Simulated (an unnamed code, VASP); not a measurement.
# NbZn2 (Zn-Nb-Zn stack, (100) layers) in two plane-wave programs

Wanted: the spread between two codes on one cell, functional and k mesh. The structure shown is the end of the unnamed-code relaxation below.

Method: plane waves, with VASP 6.6.1 beside it; PBEsol, in the unnamed code.

### 1. Set-up

The cell holds 3 atoms: 2 Zn and 1 Nb. Its edges and angles: a = 2.814 Å, b = 2.814 Å, c = 32.115 Å, α = 90.0°, β = 90.0°, γ = 90.0°. It derives from NbZn2. Vacuum lies along c. The height across the vacuum is the one that the program set for its solve, not the one typed.

As a file:

```cif
data_structure
_symmetry_space_group_name_H-M 'P 1'
_symmetry_Int_Tables_number 1
_cell_length_a 2.8135
_cell_length_b 2.8135
_cell_length_c 32.1155
_cell_angle_alpha 90.000
_cell_angle_beta 90.000
_cell_angle_gamma 90.000
_cell_volume 254.22
loop_
_atom_site_label
_atom_site_type_symbol
_atom_site_fract_x
_atom_site_fract_y
_atom_site_fract_z
_atom_site_occupancy
Zn1 Zn 0.00000 0.00000 0.17746 1
Zn2 Zn 0.00000 0.00000 0.29452 1
Nb3 Nb 0.50000 0.50000 0.23599 1
```

### 2. The unnamed code: relaxation, PBEsol

The unnamed code runs on its default PAW (the set named soft_2) files.

This run makes the geometry at which the two programs are then compared.

The input, input.yaml:

```yaml
crystal:
  lattice:
    - [2.93997, 0.0, 0.0]
    - [0.0, 2.93997, 0.0]
    - [0.0, 0.0, 15.15774]
  atoms:
    - { symbol: Zn, position: [0.0, 0.0, 0.36285094] }
    - { symbol: Nb, position: [0.5, 0.5, 0.5] }
    - { symbol: Zn, position: [0.0, 0.0, 0.63714906] }
  periodic: [true, true, false]
kpoints:
  mp_grid: { grid: [6, 6, 1] }
hamiltonian:
  xc: pbesol
scf:
  occupations: { method: gaussian, width: 0.1 }
output:
  forces: true
  stress: true
  eigenvalues: true
relax:
  adjacent_minimum: "off"
  f_tol: 0.05
  max_steps: 80
  cell: { stress_2d_tol: 0.02 }
```

On the command line:

```bash
dft run input.yaml --threads 4 --pin off --max-ram 8192MiB --backend cpu --events-out ev --progress --plain --runs-dir out
```

Numbers of over 12 decimals in the logs are rounded to 6 here.

The program printed:

```text
Warning: crystal.periodic: the lattice vector that does not repeat stood 0.000° off the slab's normal, 15.158 Å along it as the deck builds it. The run solves the slab on a vector along the normal, 32.115 Å long, with every atom where it was (on the deck's vector they left 11.00 Å outside them, and the widest stretch free of ions among them is 2.08 Å). A fractional position that the run reports is one of the run's ce [...]
The last accepted step is kept in <dir> (removed where the run ends without a failure and the disk answers)
crystal.periodic: the lattice vector that does not repeat stood 0.000° off the slab's normal, 15.158 Å along it as the deck builds it. The run solves the slab on a vector along the normal, 32.115 Å long, with every atom where it was (on the deck's vector they left 11.00 Å outside them, and the widest stretch free of ions among them is 2.08 Å). A fractional position that the run reports is one of the run's cell, which [...]
Engine: dft, aarch64-unknown-linux-gnu
Pseudopotentials: kind: paw
Pseudopotential: Zn, paw, valence charge 12, recommended cutoff 420 eV (normal), Zn.paw
Pseudopotential: Nb, paw, valence charge 13, recommended cutoff 420 eV (normal), Nb.paw
Functional definition: PBEsol
  exchange = pbesol_x
  correlation = pbesol_c
Crystal: 3 atoms, lattice volume = 277.588 Å³
Basis set: ecut = 420 eV, 5335 PW (Γ), exchange–correlation on 40×40×432 points (8 copies of the dense FFT grid, shifted against one another)
Bands: 23, of which v1, the nominal top of the filled ones, is band 19 counted from 1 (18 counted from 0)
Symmetry: 16 space group operations
Space group: P4/mmm (ITA 123), of the structure as read, at distance tolerance 6.5e-5 Å
k-points: 10 of 36
Non-local potential: Zn, projectors of the file, l = 0: 2, l = 1: 2, l = 2: 3, l = 3: 1
Non-local potential: Nb, projectors of the file, l = 0: 3, l = 1: 2, l = 2: 2, l = 3: 1
PAW form: soft (Blöchl's): semilocal exchange-correlation on the pseudo side does not see the compensation charge
PAW frozen core: Zn, regenerated for the run's functional, and the local potential with it (the file was generated under x = pbe(κ = 0.804, μ = 0.219515), c = pbe(β = 0.066725))
PAW frozen core: Nb, regenerated for the run's functional, and the local potential with it (the file was generated under x = pbe(κ = 0.804, μ = 0.219515), c = pbe(β = 0.066725))
PAW one-centre angular grid: Zn, 590 points (default); XC on 64 Gauss nodes
PAW one-centre angular grid: Nb, 590 points (default); XC on 64 Gauss nodes
Initial density: superposition of atomic densities (neutral atoms: chi_scale 0, normalization atom), corrected by the library's trained network
Initial wavefunctions: pseudopotential atomic-orbital guess
Functional: x = pbesol(κ = 0.804, μ = 0.123457), c = pbesol(β = 0.046)
SCF iter   1: F=—  HF=-11055.731909 eV  |F-HF|=—  |Δ(HF+E_count)|=         —  Δρ=3.21e-3  dr2=1.89e-1  ethr=1.77e-3  ⟨swp⟩=13.8  Hψ=1794  notcnv=0
[...]
Crystal: 3 atoms, lattice volume = 254.522 Å³
iter 1 solved again at ethr=2.55e-5 eV; its pass at ethr=3.10e-3 eV (dr2=9.42e-3 eV) is discarded
SCF iter   1: F=—  HF=-11056.236930 eV  |F-HF|=—  |Δ(HF+E_count)|=         —  Δρ=1.13e-3  dr2=1.07e-2  ethr=2.55e-5  ⟨swp⟩=3.1  Hψ=1554  notcnv=0
preconditioner: auto → LDOS  [metal: Δε(μ)=0.085 eV  Ē_g=8.121 eV  σ=0.100 eV  W_gap=0.43  n_scr=20 (ndim 8)  ℏωp=12.5 eV  f_vac=0.759  D(μ)=2.00/eV (n_scr^D=12)  β→1.0]
SCF iter   2: F=—  HF=-11056.236164 eV  |F-HF|=—  |Δ(HF+E_count)|=   7.66e-4  Δρ=1.06e-3  dr2=1.96e-3  ethr=2.55e-5  ⟨swp⟩=2.6  Hψ=430  notcnv=0
SCF iter   3: F=—  HF=-11056.235719 eV  |F-HF|=—  |Δ(HF+E_count)|=   4.45e-4  Δρ=5.66e-4  dr2=5.79e-4  ethr=5.31e-6  ⟨swp⟩=2.9  Hψ=479  notcnv=0
SCF iter   4: F=—  HF=-11056.235522 eV  |F-HF|=—  |Δ(HF+E_count)|=   1.97e-4  Δρ=1.94e-4  dr2=1.10e-4  ethr=1.56e-6  ⟨swp⟩=2.5  Hψ=454  notcnv=0
SCF iter   5: F=—  HF=-11056.235475 eV  |F-HF|=—  |Δ(HF+E_count)|=   4.68e-5  Δρ=4.24e-5  dr2=4.19e-6  ethr=2.97e-7  ⟨swp⟩=3.3  Hψ=506  notcnv=0
SCF iter   6: F=—  HF=-11056.235474 eV  |F-HF|=—  |Δ(HF+E_count)|=   1.44e-6  Δρ=4.83e-6  dr2=5.98e-7  ethr=1.13e-8  ⟨swp⟩=3.3  Hψ=487  notcnv=0
SCF iter   7: F=-11056.235474 eV  HF=-11056.235474 eV  |F-HF|=1.28e-8  |Δ(HF+E_count)|=   1.43e-7  Δρ=3.05e-6  dr2=3.83e-8  ethr=8.11e-10  ⟨swp⟩=11.6  Hψ=1500  notcnv=0
SCF 4 converged in 7 iterations: F = -11056.235474 eV  dr2 = 3.83e-8
relax step   4: F+E_penalty+E_count = -11056.23547396 eV  Δ(F+E_penalty+E_count) = -7.076e-3 eV  max|allowed force component| = 9.143e-3 eV/Å  Δτ_max = 0.0356 Å  P = -0.107 N/m  Ω = 254.522 Å³  energy of the carried Pulay correction = +1.612e-3 eV  fix = [c, alpha, beta]  reactions: c +0.000 N/m  (7 SCF iters, dr2 threshold 3.00e-7 eV, accepted)
[...]
relax step   5: F+E_penalty+E_count = -11056.23552760 eV  Δ(F+E_penalty+E_count) = -5.364e-5 eV  max|allowed force component| = 2.528e-4 eV/Å  Δτ_max = 0.0001 Å  P = +0.000 N/m  Ω = 254.225 Å³  energy of the carried Pulay correction = +1.634e-3 eV  fix = [c, alpha, beta]  reactions: c +0.000 N/m  (6 SCF iters, dr2 threshold 1.42e-8 eV, accepted)
[...]
relax step   6: F+E_penalty+E_count = -11056.23399114 eV  Δ(F+E_penalty+E_count) = +1.536e-3 eV  max|allowed force component| = 5.955e-5 eV/Å  Δτ_max = 0.0000 Å  P = -0.008 N/m  Ω = 254.225 Å³  fix = [c, alpha, beta]  reactions: c +0.000 N/m  stress off target by 8.10e-3 N/m on what of the cell is left free  SCF on the basis re-selected at this cell (its energy is not comparable with the rows above)  (10 SCF iters)
basis re-selected at this cell: Δ(F+E_penalty+E_count) = +1.536e-3 eV, ΔP = -0.009 N/m vs the last step (what re-selecting the basis moved, of the pressure what is left beyond the Pulay correction that the steps carried, after the strain that the cell walked since its last selection, with what the two solves' SCF thresholds leave and, on support functions, any second-order correction that the steps lacked; it is no m [...]
SCF converged after 10 iterations
Free energy (F): -11056.233991 eV
Harris-Foulkes:  -11056.233991 eV  (|F-HF|=1.26e-10)
Internal energy: -11056.225178 eV  (E = F + TS)
E sigma→0 (E₀):  -11056.229585 eV
Entropy (-TS):   -0.008813 eV (-2.938 meV/atom)
Fermi energy:    -3.687372 eV
--- Per-component energies (eV) ---
  E_band       = -592.621848
  E_kinetic    = 658.282290
  E_local      = -101214.928496  (includes V_loc(G=0)·N_el)
  E_nonlocal   = 1345.761796
  E_hartree    = 49913.426513
  E_xc         = -446.457837
  E_vxc        = -318.114362  (∫ρ·V_xc dr)
  E_paw        = -6593.284921  (= ΣΔE_a)
  E_vpaw       = -890.475442  (= ΣTr[D̂ρ^β])
  E_aug_tail   = -0.000719  (compensation charges beyond the density's cutoff)
  E_ewald      = 45279.192777
  E_core_change = 1.783419  (= ΣΔE_core)
  E_smearing   = -0.008813  (= −TS)
  E_closure    = 0.000000  (closes the sum)
  Σ components = -11056.233991   (vs F -11056.233991, Δ=0.00e0)
--- Forces (eV/Å), atoms counted from 1 ---
  atom   1  Zn    -0.00000000     0.00000000     0.00005955
  atom   2  Nb     0.00000000     0.00000000     0.00000000
  atom   3  Zn    -0.00000000     0.00000000    -0.00005955
  max |Σ_I F_I| component: 6.78e-21 eV/Å
--- 2D stress c σ (N/m, compression-positive) ---
       -0.008095       0.000000       0.000000
        0.000000      -0.008095       0.000000
        0.000000       0.000000       0.000000
  P = ½ c Tr σ = -0.0081 N/m
--- Band table (eV; the first three rows and the last of 10) ---
  k-point 0: bands = [... 15 lower, -9.5565, -6.7489, -5.7506, -3.1861, -2.9989, -1.2638, -1.2638, -0.0698]
  k-point 1: bands = [... 15 lower, -9.3274, -6.2070, -5.1362, -3.6617, -2.8098, -1.0753 (-1.0753°), -1.0469, -0.0447]
  k-point 2: bands = [... 15 lower, -8.4775, -5.3190, -4.5623, -4.1050, -2.2264, -1.4250, -0.9366, -0.6811]
  k-point 9: bands = [... 15 lower, -5.4548, -5.4548, -1.9693, -1.9243, -1.9243, -0.9246, 0.8197, 2.0272]
  ° read free of the cell's end (the report's vacuum.weakly_bound_levels)
--- Relaxed structure (5 steps of the walk, 5 accepted, 1 SCFs on fresh bases) ---
  F+E_penalty+E_count = -11056.23399114 eV   max|allowed force component| = 5.955e-5 eV/Å   (the final SCF, on the basis selected at the relaxed cell)
  cell:  # Å, volume = 254.2250 Å³
    - [2.813532, 0, 0.0]
    - [0, 2.813532, 0.0]
    - [0.0, 0.0, 32.115479]
  atoms:
    - { symbol: Zn, position: [0, 0, 0.177459] }
    - { symbol: Nb, position: [0.5, 0.5, 0.235988] }
    - { symbol: Zn, position: [0, 0, 0.294517] }
```

It took 10 s on 4 threads of Arm Neoverse V1, shared host; peak memory 0.58 GiB.

Reading the cycles: dr2 is the Hartree energy of the density residual (eV), the measure of convergence; HF is the Harris–Foulkes estimate of the energy, which meets the free energy F at convergence.

(Continued in part 2 of 2.)

[Lines on the potential files, build, host, timing and source positions are cut from VASP's logs without a mark.]

[Logs are printed without paths, hosts, clocks, repeated set-up lines and the standing remarks that a program may print on its own settings, such as how far it seeks lower states.]

[Hosts, paths, dates, database ids (printed as entryN), source tags and the programs' standing remarks are cut or masked in the printed files.]

[VASP runs that did not converge can be left out without a line of their own.]
